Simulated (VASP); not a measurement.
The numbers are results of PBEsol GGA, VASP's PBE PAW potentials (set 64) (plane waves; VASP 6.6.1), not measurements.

The input files of a VASP run:

File POSCAR:
```
SrTe
1.0
  4.0232869654   0.0000000000   0.0000000000
  0.0000000000   4.0232869654   0.0000000000
  0.0000000000   0.0000000000   4.0232869654
Sr Te
1 1
Direct
  0.0000000000   0.0000000000   0.0000000000
  0.5000000000   0.5000000000   0.5000000000
```

**INCAR**
```
SYSTEM = SrTe
PREC = Accurate
ENCUT = 500
EDIFF = 1E-6
NELM = 100
ALGO = Normal
LREAL = .FALSE.
LASPH = .TRUE.
ISMEAR = 0
SIGMA = 0.05
GGA = PS
LMAXMIX = 4
LWAVE = .FALSE.
LCHARG = .FALSE.
IBRION = 2
ISIF = 3
NSW = 40
EDIFFG = -0.02
PSTRESS = 50
```

### KPOINTS
```
Automatic mesh
0
Gamma
7 7 7
0 0 0
```

POTCAR, in this order: Sr_sv Te (PBE.64 set). Program: vasp_std.

Output

OSZICAR:
```
       N       E                     dE             d eps       ncg     rms          rms(c)
DAV:   1     0.611105387539E+02    0.61111E+02   -0.67367E+03   480   0.112E+03
DAV:   2    -0.506930476794E+01   -0.66180E+02   -0.62416E+02   584   0.202E+02
DAV:   3    -0.839698403571E+01   -0.33277E+01   -0.32904E+01   656   0.395E+01
DAV:   4    -0.853643800784E+01   -0.13945E+00   -0.13936E+00   704   0.795E+00
DAV:   5    -0.853816466909E+01   -0.17267E-02   -0.17266E-02   656   0.932E-01    0.143E+01
DAV:   6    -0.842595244549E+01    0.11221E+00   -0.17849E-01   596   0.250E+00    0.896E+00
DAV:   7    -0.841194416607E+01    0.14008E-01   -0.21885E-01   680   0.314E+00    0.762E-01
DAV:   8    -0.840864298181E+01    0.33012E-02   -0.33635E-02   584   0.942E-01    0.271E-01
DAV:   9    -0.840876874126E+01   -0.12576E-03   -0.11068E-03   612   0.240E-01    0.123E-01
DAV:  10    -0.840882770062E+01   -0.58959E-04   -0.82510E-05   612   0.591E-02    0.223E-02
DAV:  11    -0.840883326901E+01   -0.55684E-05   -0.11582E-05   624   0.218E-02    0.163E-02
DAV:  12    -0.840883292692E+01    0.34209E-06   -0.77859E-07   432   0.592E-03
   1 F= -.63764644E+01 E0= -.63764644E+01  d E =-.637646E+01
       N       E                     dE             d eps       ncg     rms          rms(c)
DAV:   1    -0.100405601827E+02   -0.16317E+01   -0.43345E+01   572   0.508E+01    0.133E+01
DAV:   2    -0.860998850805E+01    0.14306E+01   -0.27177E+00   580   0.152E+01    0.413E+00
DAV:   3    -0.816258753433E+01    0.44740E+00   -0.14320E+00   860   0.793E+00    0.199E+00
DAV:   4    -0.818254049435E+01   -0.19953E-01   -0.46275E-02   784   0.148E+00    0.135E+00
DAV:   5    -0.820223995124E+01   -0.19699E-01   -0.29481E-02   772   0.907E-01    0.335E-01
DAV:   6    -0.820437366770E+01   -0.21337E-02   -0.57210E-03   780   0.478E-01    0.187E-01
DAV:   7    -0.820433655611E+01    0.37112E-04   -0.16942E-04   560   0.116E-01    0.109E-01
DAV:   8    -0.820432991960E+01    0.66365E-05   -0.13923E-05   764   0.385E-02    0.437E-02
DAV:   9    -0.820432932515E+01    0.59445E-06   -0.25603E-06   708   0.844E-03
   2 F= -.64595263E+01 E0= -.64595263E+01  d E =-.830619E-01
       N       E                     dE             d eps       ncg     rms          rms(c)
DAV:   1    -0.848290416827E+01   -0.27857E+00   -0.40540E+00   528   0.158E+01    0.403E+00
DAV:   2    -0.836865318603E+01    0.11425E+00   -0.35645E-01   668   0.483E+00    0.188E+00
DAV:   3    -0.832319156706E+01    0.45462E-01   -0.68296E-02   852   0.173E+00    0.168E+00
DAV:   4    -0.831823885291E+01    0.49527E-02   -0.19261E-02   744   0.834E-01    0.894E-01
DAV:   5    -0.831892881801E+01   -0.68997E-03   -0.11126E-02   784   0.606E-01    0.102E-01
DAV:   6    -0.831901525358E+01   -0.86436E-04   -0.22886E-04   760   0.129E-01    0.577E-02
DAV:   7    -0.831901585828E+01   -0.60470E-06   -0.73490E-06   576   0.231E-02
   3 F= -.64865624E+01 E0= -.64865624E+01  d E =-.110098E+00
```

**OUTCAR**
```
------------------------ aborting loop because EDIFF is reached ----------------------------------------
  FORCE on cell =-STRESS in cart. coord.  units (eV):
  Direction    XX          YY          ZZ          XY          YZ          ZX
  --------------------------------------------------------------------------------------
  Total        1.8270177      1.8270177      1.8270177     -0.0000000     -0.0000000      0.0000000
  in kB       49.8516818     49.8516818     49.8516818     -0.0000000     -0.0000000      0.0000000
  external PRESSURE =      -0.1483182 kB  Pullay stress =      50.0000000 kB
  volume of cell :       58.72
      direct lattice vectors                 reciprocal lattice vectors
     3.886790902  0.000000000  0.000000000     0.257281656 -0.000000000  0.000000000
     0.000000000  3.886790902 -0.000000000    -0.000000000  0.257281656 -0.000000000
    -0.000000000  0.000000000  3.886790902    -0.000000000  0.000000000  0.257281656
 POSITION                                       TOTAL-FORCE (eV/Angst)
 -----------------------------------------------------------------------------------
      0.00000      0.00000      0.00000         0.000000      0.000000      0.000000
      1.94340      1.94340      1.94340        -0.000000      0.000000      0.000000
 -----------------------------------------------------------------------------------
    total drift:                               -0.000000     -0.000000     -0.000000
  FREE ENERGIE OF THE ION-ELECTRON SYSTEM (eV)
  ---------------------------------------------------
  free  energy   TOTEN  =        -8.3190158583 eV

  energy  without entropy=       -8.3190158583  energy(sigma->0) =       -8.31901586
  enthalpy is  TOTEN    =        -6.4865623946 eV   P V=        1.8324534637

 reached required accuracy - stopping structural energy minimisation
```
(Selected blocks of OUTCAR.)

### CONTCAR
```
SrTe
   1.00000000000000
     3.8867909016456328    0.0000000000000000    0.0000000000000000
     0.0000000000000000    3.8867909016456328   -0.0000000000000000
    -0.0000000000000000    0.0000000000000000    3.8867909016456328
  Sr              Te
     1     1
Direct
     0.0000000000000000    0.0000000000000000    0.0000000000000000
     0.5000000000000000    0.5000000000000000    0.5000000000000000
```

Energy and stress use the plane-wave basis of the starting cell.

The structure was generated: SrTe was put into the CsCl type type (Pm-3m), which need not be its known phase. This run relaxes it under an external pressure of 5 GPa. Symmetry was kept, so distortions that lower it aren't found.
